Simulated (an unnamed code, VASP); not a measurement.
# Cross-check of ZnGa37O57 (partly crystallised Ga2O3) between VASP and the unnamed code, part 2 of 2

One calculation is typed for both programs; each brings its own data sets. How far apart do they land? Of the first pair: The structure shown is the start of the unnamed-code relaxation below; VASP solves that cell, so the two are compared at the walk's first step.

VASP 6.6.1 and the unnamed code.

So far: Set-up; the unnamed code: relaxation, revPBE.

**3. VASP: single point, revPBE, start cell, pair 1**

Level of this step: revPBE, spin-polarised from a ferromagnetic start; plane waves and PAW (Ga_d, Zn, O) (VASP).

The same cell, functional, mesh and smearing now go to VASP, with its own data sets.

Lines of VASP's logs that name or quote its potential files are left out.

INCAR reads:

```
SYSTEM = ZnGa37O57
PREC = Accurate
ENCUT = 520
EDIFF = 1E-06
NELM = 200
ISMEAR = -1
SIGMA = 0.025
LREAL = Auto
ALGO = Normal
GGA = RE
NBANDS = 488
ISPIN = 2
MAGMOM = 0 0 0 -0 0 -0 -0 -0 -0 0 -0 -0 0 -0 -0 0 0 -0 -0 0 -0 -0 0 0 -0 -0 -0 0 -0 -0 0 -0 -0 0 0 0 -0 0.01 0.1 0 0 0.01 0 0 0.01 0 0 0 0.21 0.01 0.01 0 0.01 0 0 -0 0 0 0.02 0.02 0.01 0 0.02 0 0 0 0 0 0 0 0.01 0 0.02 0 0.04 0.22 -0 0.01 0.06 0 0 0.01 0 0.01 0 0 0 0 0 0.01 0 0 0 0 -0
LORBIT = 11
LWAVE = .FALSE.
LCHARG = .FALSE.
ISIF = 2
LASPH = .TRUE.
GGA_COMPAT = .FALSE.
NCORE = 2
```

POSCAR reads:

```
ZnGa37O57
1.0
   10.2635000000      0.0000000000      0.0000000000
    0.0000000000     10.2635000000      0.0000000000
    0.0000000000      0.0000000000     10.2635000000
Ga Zn O
37 1 57
Direct
    0.3026063234      0.3931894578      0.8677838944
    0.5339601500      0.7870804307      0.1351780582
[... 1 atom line left out ...]
    0.9673892922      0.2508793297      0.7678959419
    0.8118770400      0.9208846885      0.1156135821
[... 2 atom lines left out ...]
    0.8672577581      0.3607638720      0.3587372729
[... 2 atom lines left out ...]
    0.0551079067      0.7503678083      0.1070687387
    0.1821113655      0.0560237736      0.7200175379
    0.1772884494      0.3076143616      0.4967506211
    0.2724996346      0.8409704292      0.3209723778
[... 2 atom lines left out ...]
    0.3779022751      0.1086374044      0.4202562479
[... 1 atom line left out ...]
    0.1341160423      0.0127636771      0.0264237346
[... 2 atom lines left out ...]
    0.2285380231      0.2867540313      0.1899059775
    0.7760607980      0.1506893360      0.5320309836
[... 1 atom line left out ...]
    0.9099332586      0.2204998295      0.0844838505
    0.8410873484      0.7053734106      0.3574219321
[... 3 atom lines left out ...]
    0.0836264432      0.7961611536      0.5547815073
[... 2 atom lines left out ...]
    0.6284503337      0.9226482194      0.4068397720
[... 3 atom lines left out ...]
    0.6109904029      0.1589613680      0.1866030107
    0.0401617382      0.0581867784      0.3370585083
    0.9932966337      0.6682320846      0.4513762362
[... 5 atom lines left out ...]
    0.7964924246      0.8547863789      0.4783943099
    0.8458128319      0.1254347932      0.6977152044
[... 1 atom line left out ...]
    0.4210551956      0.9471330443      0.3596433965
    0.1249963463      0.9196375505      0.4140010718
    0.2375797730      0.6954060506      0.4576216690
    0.3414916939      0.0372874750      0.6137380036
    0.9953719491      0.8654260243      0.9591562333
    0.9835241389      0.0661859989      0.1518682711
    0.4700833049      0.2177132557      0.2867930043
    0.7632289180      0.2847079456      0.1904223705
    0.1311735763      0.5957227067      0.1915525893
    0.2735324207      0.4114093633      0.3282311102
    0.6961465387      0.0101232523      0.2420909047
    0.7822770010      0.0258586252      0.9588834218
[... 11 atom lines left out ...]
    0.0507818970      0.1079261461      0.8709407122
[... 2 atom lines left out ...]
    0.0485701759      0.3316704828      0.1345447459
[... 1 atom line left out ...]
    0.1795878599      0.8825157110      0.1556876309
[... 1 atom line left out ...]
    0.9071466849      0.1623325376      0.4020071126
    0.0525941443      0.9318945779      0.6774686998
[... 2 atom lines left out ...]
    0.0348614021      0.4020655722      0.4163491986
[... 1 atom line left out ...]
    0.1976129001      0.1697958786      0.3555512252
[... 1 atom line left out ...]
    0.1169094364      0.2161640766      0.6457543723
[... 1 atom line left out ...]
    0.3914843864      0.2659911336      0.5275101086
[... 1 atom line left out ...]
    0.9124372777      0.8056803235      0.2166902129
    0.6109027135      0.0787255809      0.5114239782
[... 2 atom lines left out ...]
    0.7347688410      0.3308812783      0.4859745701
    0.2621912603      0.1446972280      0.0774979296
```

KPOINTS reads:

```
Automatic mesh
0
Gamma
1 1 1
0 0 0
```

Potentials, in the order of the species: Ga_d, Zn and O (PBE family, release 64).

Started as:

```bash
$ mpirun -np 8 vasp_gam
```

Numbers of over 12 decimals in the logs are rounded to 6 here.

Output:

```text
[banner, memory and clock lines left out]
running    8 mpi-ranks, on    1 nodes
[...]
|                                                                             |
|               ----> ADVICE to this user running VASP <----                  |
|                                                                             |
|     You enforced a specific xc type in the INCAR file but a different       |
|     [... a line on the potential file left out ...]
|     I HOPE YOU KNOW WHAT YOU ARE DOING!                                     |
|                                                                             |

 LDA part: xc-table for (Slater+PW92), standard interpolation
 POSCAR, INCAR and KPOINTS ok, starting setup
[...]
entering main loop
       N       E                     dE             d eps       ncg     rms          rms(c)
DAV:   1     0.240982841912E+05    0.24098E+05   -0.29271E+05  1976   0.357E+03
DAV:   2     0.578553656773E+04   -0.18313E+05   -0.17401E+05  1952   0.105E+03
DAV:   3     0.306146777865E+03   -0.54794E+04   -0.51370E+04  2432   0.390E+02
DAV:   4    -0.516039424751E+03   -0.82219E+03   -0.79604E+03  2224   0.156E+02
[...]
DAV:  29    -0.518700343413E+03   -0.78509E-06   -0.27769E-05  2752   0.274E-02    0.903E-03
DAV:  30    -0.518700344410E+03   -0.99700E-06   -0.12952E-05  2016   0.114E-02    0.757E-03
DAV:  31    -0.518700344441E+03   -0.30544E-07   -0.30243E-06  1440   0.129E-02
   1 F= -.51870034E+03 E0= -.51868957E+03  d E =-.215515E-01  mag=     0.9863
```

From OUTCAR (step 3):

```text
  Total        7.2447786     23.2247374     -1.7629233      4.5625279      3.2371052     -3.8150225
  in kB       10.7361665     34.4171524     -2.6125075      6.7612914      4.7971239     -5.6535498
  external PRESSURE =      14.1802705 kB  Pullay stress =       0.0000000 kB

 POSITION                                       TOTAL-FORCE (eV/Angst)
 -----------------------------------------------------------------------------------
      3.10580      4.03550      8.90650         0.014479     -0.053755     -0.021963
      5.48030      8.07820      1.38740         0.054095      0.002559      0.012416
      9.32890     10.12510      8.29370        -0.101753      0.138757      0.074427
      9.92880      2.57490      7.88130        -0.014061      0.015415      0.015466
      8.33270      9.45150      1.18660         0.362663      0.261271      0.167759
[...]
2.02820      1.74270      3.64920         1.139397      0.616138      0.319094
      5.05290      9.76610      0.48790        -0.019860     -0.032995      0.051962
      1.19990      2.21860      6.62770        -0.029206      0.006948      0.059750
      2.04780      4.87850      6.12030        -0.010389      0.060081      0.020373
      4.01800      2.73000      5.41410         0.102778      0.064521      0.134894
      1.18940      4.26540      8.77230         0.001837      0.019645     -0.013921
      9.36480      8.26910      2.22400         0.027328     -0.194718     -0.015295
      6.27000      0.80800      5.24900        -0.076852     -0.009753      0.050224
[...]
-----------------------------------------------------------------------------------
    total drift:                                0.028720     -0.005575     -0.021697

  FREE ENERGIE OF THE ION-ELECTRON SYSTEM (eV)
  ---------------------------------------------------
  free  energy   TOTEN  =      -518.7003444409 eV

  energy  without entropy=     -518.6787929051  energy(sigma->0) =     -518.68956867

 magnetization (x)
# of ion       s       p       d       tot
------------------------------------------
    1        0.000  -0.000  -0.000  -0.000
    2       -0.000  -0.000   0.001  -0.000
    3       -0.000  -0.001   0.000  -0.001
    4       -0.000  -0.000   0.000  -0.000
    5       -0.000  -0.001   0.000  -0.001
    6       -0.000  -0.000  -0.000  -0.000
    7       -0.000  -0.000   0.000  -0.000
    8       -0.001  -0.002   0.001  -0.002
    9       -0.000  -0.001   0.001  -0.001
   10       -0.000  -0.000   0.000  -0.000
   11       -0.001  -0.001   0.001  -0.001
   12       -0.000  -0.001   0.001  -0.001
   13       -0.001  -0.000   0.001  -0.001
[...]
--------------------------------------------------
tot         -0.010   0.785   0.058   0.832

[... 3 further parts left out ...]
[key lines of the parts left out:]
E-fermi :   3.3011
```

The run ends at a pressure of 1.42 GPa, with forces up to 1.7 eV/Å.

**4. Side by side**

Known differences besides the potentials themselves: VASP starts from the moments at which the unnamed code ended; the cutoff is 420 eV in the unnamed code and 520 eV in VASP (PREC = Accurate, projectors in real space); the unnamed code makes its cores anew for this functional, VASP keeps those of its PBE data sets. Total energies have different zeros and are not compared.

Forces on 9 of the 95 atoms, those with the largest forces and the largest differences (eV/Å; atoms numbered as in POSCAR):

```
atom         unnamed x, y, z            VASP x, y, z
Ga19    -0.370, 0.412, 0.215    -0.370, 0.416, 0.227
Ga25    0.195, -0.409, 0.180    0.199, -0.410, 0.166
Zn38  -0.254, -0.118, -0.434  -0.259, -0.120, -0.466
 O45   -0.002, -0.094, 0.048    0.038, -0.055, 0.055
 O49    0.683, -1.163, 0.579    0.715, -1.211, 0.607
 O53   -0.439, 0.110, -1.129   -0.466, 0.097, -1.148
 O63  -0.027, -0.016, -0.003   0.002, -0.066, -0.012
 O78    -1.239, 1.028, 0.531    -1.283, 1.049, 0.547
 O84     1.125, 0.620, 0.320     1.139, 0.616, 0.319
```

The forces differ by 17 meV/Å r.m.s., which is 8.3 % of the r.m.s. force of 0.203 eV/Å (both taken over all components). Moments aren't recorded for both runs of this pair, so they may hold unlike magnetic states.

**5. The unnamed code: relaxation, revPBE**

This run makes the geometry at which the two programs are then compared.

The structure compared here is the end of the unnamed-code relaxation.

This is the run of step 2 again, met here at its other cell.

**6. VASP: single point, revPBE, relaxed atoms in a fixed cell, pair 2**

The same cell, functional, mesh and smearing now go to VASP, with its own data sets.

INCAR is that of step 3.

POSCAR reads:

```
ZnGa37O57
1.0
   10.2635000000      0.0000000000      0.0000000000
    0.0000000000     10.2635000000      0.0000000000
    0.0000000000      0.0000000000     10.2635000000
Ga Zn O
37 1 57
Direct
    0.3021800000      0.3921300000      0.8689100000
    0.5355700000      0.7875800000      0.1355200000
    0.9036800000      0.9865800000      0.8012700000
    0.9633100000      0.2491300000      0.7676700000
    0.8154000000      0.9267000000      0.1107400000
[... 2 atom lines left out ...]
    0.8681100000      0.3634800000      0.3642300000
[... 2 atom lines left out ...]
    0.0524700000      0.7467400000      0.1060900000
    0.1809200000      0.0563800000      0.7196500000
    0.1761100000      0.3055100000      0.4989400000
    0.2777100000      0.8407500000      0.3240500000
[... 2 atom lines left out ...]
    0.3785800000      0.1099000000      0.4224500000
[... 1 atom line left out ...]
    0.1241600000      0.0137400000      0.0250200000
[... 2 atom lines left out ...]
    0.2291000000      0.2832400000      0.1977100000
    0.7715300000      0.1560800000      0.5275000000
[... 1 atom line left out ...]
    0.9074500000      0.2231500000      0.0887800000
    0.8433800000      0.7083500000      0.3565600000
[... 3 atom lines left out ...]
    0.0958900000      0.7908100000      0.5593000000
[... 2 atom lines left out ...]
    0.6293300000      0.9243800000      0.4028600000
[... 3 atom lines left out ...]
    0.6091900000      0.1620800000      0.1877500000
    0.0309800000      0.0536700000      0.3426700000
    0.0004900000      0.6740400000      0.4448500000
[... 5 atom lines left out ...]
    0.7971300000      0.8585400000      0.4747100000
    0.8436900000      0.1257100000      0.6918700000
[... 1 atom line left out ...]
    0.4243600000      0.9489700000      0.3584400000
    0.1333000000      0.9145000000      0.4172300000
    0.2442700000      0.6875800000      0.4599200000
    0.3374100000      0.0348200000      0.6109500000
    0.9958600000      0.8640400000      0.9588800000
    0.9710700000      0.0618600000      0.1416600000
    0.4673000000      0.2208300000      0.2856200000
    0.7571800000      0.2862000000      0.1872800000
[... 1 atom line left out ...]
    0.2760500000      0.4159100000      0.3294800000
    0.6930700000      0.0104500000      0.2364200000
    0.7766100000      0.0239600000      0.9474800000
[... 11 atom lines left out ...]
    0.0463600000      0.1051100000      0.8666800000
[... 2 atom lines left out ...]
    0.0479100000      0.3303200000      0.1405800000
[... 1 atom line left out ...]
    0.1757000000      0.8813400000      0.1590500000
[... 1 atom line left out ...]
    0.8988300000      0.1748700000      0.3978400000
    0.0535600000      0.9304400000      0.6745700000
[... 2 atom lines left out ...]
    0.0358900000      0.4076000000      0.4241000000
[... 1 atom line left out ...]
    0.2034200000      0.1728100000      0.3617300000
[... 1 atom line left out ...]
    0.1144700000      0.2157900000      0.6474300000
[... 1 atom line left out ...]
    0.3975000000      0.2660700000      0.5312700000
[... 1 atom line left out ...]
    0.9100900000      0.8037500000      0.2121600000
    0.6091400000      0.0797000000      0.5064600000
[... 2 atom lines left out ...]
    0.7277100000      0.3382200000      0.4876300000
    0.2549000000      0.1435000000      0.0792000000
```

KPOINTS is that of step 3.

Started as:

```bash
$ mpirun -np 8 vasp_gam
```

Output:

```text
[banner, memory and clock lines left out]
running    8 mpi-ranks, on    1 nodes
[...]
[... a notice as in an earlier step ...]

 LDA part: xc-table for (Slater+PW92), standard interpolation
 POSCAR, INCAR and KPOINTS ok, starting setup
[...]
entering main loop
       N       E                     dE             d eps       ncg     rms          rms(c)
DAV:   1     0.241023550863E+05    0.24102E+05   -0.29262E+05  1960   0.357E+03
DAV:   2     0.579134638023E+04   -0.18311E+05   -0.17368E+05  1952   0.104E+03
DAV:   3     0.301767404931E+03   -0.54896E+04   -0.51368E+04  2456   0.390E+02
DAV:   4    -0.521968476967E+03   -0.82374E+03   -0.79825E+03  2264   0.156E+02
[...]
DAV:  26    -0.519176723390E+03   -0.79965E-05   -0.39861E-05  2640   0.300E-02    0.200E-02
DAV:  27    -0.519176725574E+03   -0.21839E-05   -0.10954E-05  2328   0.161E-02    0.848E-03
DAV:  28    -0.519176726398E+03   -0.82440E-06   -0.68860E-06  2056   0.102E-02
   1 F= -.51917673E+03 E0= -.51916622E+03  d E =-.210083E-01  mag=     0.9703
```

Parts of OUTCAR (step 6):

```text
  Total        7.0432793     25.2987883      1.6043562      5.4004676      4.8270557     -4.8155178
  in kB       10.4375612     37.4907254      2.3775241      8.0030493      7.1532999     -7.1362017
  external PRESSURE =      16.7686036 kB  Pullay stress =       0.0000000 kB

 POSITION                                       TOTAL-FORCE (eV/Angst)
 -----------------------------------------------------------------------------------
      3.10142      4.02463      8.91806         0.026429     -0.004567     -0.003375
      5.49682      8.08333      1.39091         0.006111      0.015158      0.015323
      9.27492     10.12576      8.22383        -0.009459      0.001477     -0.017411
      9.88693      2.55695      7.87898        -0.003004      0.017384     -0.002755
      8.36886      9.51119      1.13658         0.029501     -0.010026      0.027330
[...]
2.08780      1.77364      3.71262         0.006880      0.007110      0.005153
      4.96938      9.72928      0.44749        -0.025172      0.008894      0.024310
      1.17486      2.21476      6.64490         0.019679      0.021505     -0.039081
      2.11993      4.80332      6.19895        -0.008591      0.002569      0.006918
      4.07974      2.73081      5.45269        -0.019349      0.006306      0.017456
      1.18995      4.24201      8.80547        -0.016941     -0.009387     -0.002650
      9.34071      8.24929      2.17750        -0.009387     -0.005297      0.021657
      6.25191      0.81800      5.19805        -0.028843      0.027007      0.016641
[...]
-----------------------------------------------------------------------------------
    total drift:                                0.035972      0.022567     -0.000998

  FREE ENERGIE OF THE ION-ELECTRON SYSTEM (eV)
  ---------------------------------------------------
  free  energy   TOTEN  =      -519.1767263980 eV

  energy  without entropy=     -519.1557181139  energy(sigma->0) =     -519.16622226

 magnetization (x)
# of ion       s       p       d       tot
------------------------------------------
    1        0.000  -0.000   0.000  -0.000
    2       -0.001  -0.001   0.001  -0.000
    3       -0.001  -0.001   0.001  -0.001
    4       -0.000  -0.000   0.000  -0.000
    5       -0.001  -0.001   0.001  -0.001
    6       -0.000  -0.000   0.000  -0.000
    7       -0.000  -0.000  -0.000  -0.000
    8       -0.000  -0.000   0.000  -0.000
    9       -0.001  -0.001   0.000  -0.002
   10       -0.000  -0.000   0.000  -0.000
   11       -0.002  -0.002  -0.000  -0.004
   12       -0.001  -0.001   0.000  -0.001
   13       -0.000  -0.000   0.000  -0.000
[...]
--------------------------------------------------
tot         -0.010   0.802   0.017   0.809

[... 2 parts as in an earlier step ...]

[... 1 further part left out ...]
[key lines of the parts left out:]
E-fermi :   3.3119
```

The run ends at a pressure of 1.68 GPa, with forces up to 0.074 eV/Å.

**7. Comparison**

What differs besides the data sets and the points named for the pairs above, as far as they apply: site moments are counted in spheres of each program's own size. Total energies have different zeros and are not compared.

Compared:

```
          quantity  unnamed  VASP  difference
 total moment (μB)    0.97  0.97        0.00
moment on O76 (μB)    0.22  0.21       +0.01
moment on O49 (μB)    0.21  0.20       +0.01
moment on O39 (μB)    0.10  0.10        0.00
moment on O79 (μB)    0.06  0.06        0.00
```

The largest component of a force difference here is 47 meV/Å.

**8. Summary of results**

```
r.m.s. force difference (single point, revPBE, start cell, pair 1)                    : 8.3 % of the r.m.s. force
r.m.s. force difference (single point, revPBE, relaxed atoms in a fixed cell, pair 2) : 16 meV/Å
```

**Reading.** The r.m.s. force difference is 8.3 % of the r.m.s. force (single point, revPBE, start cell, pair 1), beyond the 3 % picked in this series as the mark of a large difference. What causes the difference of the single point, revPBE, start cell, pair 1 pair stays open here. What causes the difference of the single point, revPBE, relaxed atoms in a fixed cell, pair 2 pair stays open here. How closely two codes agree says nothing of how well the functional describes the real material.

[Lines on the potential files, build, host, timing and source positions are cut from VASP's logs without a mark.]

[Logs are printed without paths, hosts, clocks, repeated set-up lines and the standing remarks that a program may print on its own settings, such as how far it seeks lower states.]

[Hosts, paths, dates, database ids (printed as entryN), source tags and the programs' standing remarks are cut or masked in the printed files.]

[VASP runs that did not converge can be left out without a line of their own.]
